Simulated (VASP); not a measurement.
Method: r2SCAN meta-GGA, VASP's PBE PAW potentials (set 64) (plane waves; VASP).

Input for VASP

### POSCAR
```
CdTe
1
    0.0000000000     3.0022339186     3.0022339186
    3.0022339186     0.0000000000     3.0022339186
    3.0022339186     3.0022339186     0.0000000000
Cd Te
1 1
Direct
  0.0000000000   0.0000000000   0.0000000000
  0.2500000000   0.2500000000   0.2500000000
```

### INCAR
```
SYSTEM  =  CdTe
PREC  =  Accurate; ENCUT  =  480; LREAL  =  .False.
LASPH  =  .True.
EDIFF  =  1E-7; NELM  =  100; ALGO  =  Normal
LMAXMIX  =  4; LMIXTAU  =  .True.
ISMEAR  =  0; SIGMA  =  0.05
METAGGA  =  R2SCAN
IBRION  =  2; NSW  =  40; ISIF  =  3
EDIFFG  =  -0.01; PSTRESS  =  200
LWAVE  =  .False.; LCHARG  =  .False.
```

KPOINTS:
```
Automatic mesh
0
Gamma
6 6 6
0 0 0
```

POTCAR, in this order: Cd Te (PBE.64 set). Program: vasp_std.

Output

### OSZICAR
```
       N       E                     dE             d eps       ncg     rms          rms(c)
DAV:   1     0.542108663583E+02    0.54211E+02   -0.86309E+03   432   0.119E+03
DAV:   2    -0.468042165520E+02   -0.10102E+03   -0.96784E+02   446   0.283E+02
DAV:   3    -0.502784655763E+02   -0.34742E+01   -0.34664E+01   506   0.556E+01
DAV:   4    -0.503043857549E+02   -0.25920E-01   -0.25918E-01   528   0.437E+00
DAV:   5    -0.503046215606E+02   -0.23581E-03   -0.23580E-03   516   0.321E-01    0.989E+00
DAV:   6    -0.456735379929E+02    0.46311E+01   -0.33114E+00   436   0.301E+01    0.971E+00
DAV:   7    -0.457030385312E+02   -0.29501E-01   -0.43207E-01   416   0.807E+00    0.569E+00
DAV:   8    -0.457246539364E+02   -0.21615E-01   -0.31833E-01   426   0.460E+00    0.114E+00
DAV:   9    -0.457122465619E+02    0.12407E-01   -0.25387E-01   421   0.439E+00    0.654E-01
DAV:  10    -0.458288640177E+02   -0.11662E+00   -0.63138E-02   416   0.230E+00    0.362E-01
DAV:  11    -0.458324349251E+02   -0.35709E-02   -0.23761E-03   461   0.549E-01    0.150E-01
DAV:  12    -0.458318827663E+02    0.55216E-03   -0.12312E-04   461   0.116E-01    0.165E-01
DAV:  13    -0.458332128906E+02   -0.13301E-02   -0.25325E-03   426   0.448E-01    0.120E-01
DAV:  14    -0.458330793744E+02    0.13352E-03   -0.11454E-04   486   0.856E-02    0.977E-02
DAV:  15    -0.458331779575E+02   -0.98583E-04   -0.10063E-05   436   0.289E-02    0.708E-02
DAV:  16    -0.458334420275E+02   -0.26407E-03   -0.15176E-04   436   0.128E-01    0.184E-02
DAV:  17    -0.458334472502E+02   -0.52228E-05   -0.14024E-05   471   0.334E-02    0.311E-03
DAV:  18    -0.458334478347E+02   -0.58451E-06   -0.83752E-07   456   0.926E-03    0.548E-03
DAV:  19    -0.458334480437E+02   -0.20900E-06   -0.14724E-06   431   0.116E-02    0.996E-04
DAV:  20    -0.458334483230E+02   -0.27929E-06   -0.18331E-07   364   0.393E-03    0.991E-04
DAV:  21    -0.458334483277E+02   -0.46334E-08   -0.28535E-08   248   0.196E-03
   1 F= -.39077552E+02 E0= -.39077552E+02  d E =-.390776E+02
```

**OUTCAR**
```
------------------------ aborting loop because EDIFF is reached ----------------------------------------
  FORCE on cell =-STRESS in cart. coord.  units (eV):
  Direction    XX          YY          ZZ          XY          YZ          ZX
  --------------------------------------------------------------------------------------
  Total        6.7734583      6.7734583      6.7734583     -0.0000000      0.0000000     -0.0000000
  in kB      200.5198927    200.5198927    200.5198927     -0.0000000      0.0000000     -0.0000000
  external PRESSURE =       0.5198927 kB  Pullay stress =     200.0000000 kB
  volume of cell :       54.12
      direct lattice vectors                 reciprocal lattice vectors
     0.000000000  3.002233919  3.002233919    -0.166542652  0.166542652  0.166542652
     3.002233919  0.000000000  3.002233919     0.166542652 -0.166542652  0.166542652
     3.002233919  3.002233919  0.000000000     0.166542652  0.166542652 -0.166542652
  FREE ENERGIE OF THE ION-ELECTRON SYSTEM (eV)
  ---------------------------------------------------
  free  energy   TOTEN  =       -45.8334483277 eV

  energy  without entropy=      -45.8334483277  energy(sigma->0) =      -45.83344833
  enthalpy is  TOTEN    =       -39.0775517811 eV   P V=        6.7558965466

 reached required accuracy - stopping structural energy minimisation
```
(Selected blocks of OUTCAR.)

File OUTCAR:
```
 val. band max:        4.5703305017   @ k =   0.0000   0.0000   0.0000

 cond. band min:       6.6113157850   @ k =   0.0000   0.0000   0.0000


 Fermi energy:         4.8026283752

 k-point     1 :       0.0000    0.0000    0.0000
  band No.  band energies     occupation
      1      -8.6532      2.00000
      2      -5.1283      2.00000
      3      -5.1282      2.00000
      4      -5.1282      2.00000
      5      -4.6161      2.00000
      6      -4.6161      2.00000
      7       4.5703      2.00000
      8       4.5703      2.00000
      9       4.5703      2.00000
     10       6.6113      0.00000
     11       9.2928      0.00000
     12       9.2928      0.00000
     13       9.2929      0.00000

 k-point     2 :       0.1667    0.0000    0.0000
  band No.  band energies     occupation
      1      -8.4862      2.00000
      2      -5.0919      2.00000
      3      -5.0919      2.00000
      4      -5.0218      2.00000
      5      -4.6196      2.00000
      6      -4.6196      2.00000
      7       2.4861      2.00000
      8       4.1964      2.00000
      9       4.1964      2.00000
     10       7.4099      0.00000
     11       9.7654      0.00000
     12       9.7654      0.00000
     13       9.8418      0.00000

 k-point     3 :       0.3333    0.0000    0.0000
  band No.  band energies     occupation
      1      -8.1485      2.00000
      2      -5.0294      2.00000
      3      -5.0294      2.00000
      4      -4.6125      2.00000
      5      -4.6125      2.00000
      6      -4.5717      2.00000
      7      -0.1515      2.00000
      8       3.6006      2.00000
      9       3.6006      2.00000
     10       7.1645      0.00000
     11      10.0357      0.00000
     12      10.0357      0.00000
     13      11.7438      0.00000

 k-point     4 :       0.5000    0.0000    0.0000
  band No.  band energies     occupation
      1      -7.9843      2.00000
      2      -5.0056      2.00000
      3      -5.0056      2.00000
...
```

Unless said otherwise, spin-orbit coupling is left out, though it shifts the bands of the heavy elements here.

The compound is CdTe in the zinc blende structure. It was relaxed first under an external pressure of 20 GPa. At this pressure the zinc blende cell is hypothetical, kept by its symmetry: real CdTe changes to denser phases, rock salt among them, at much lower pressure.
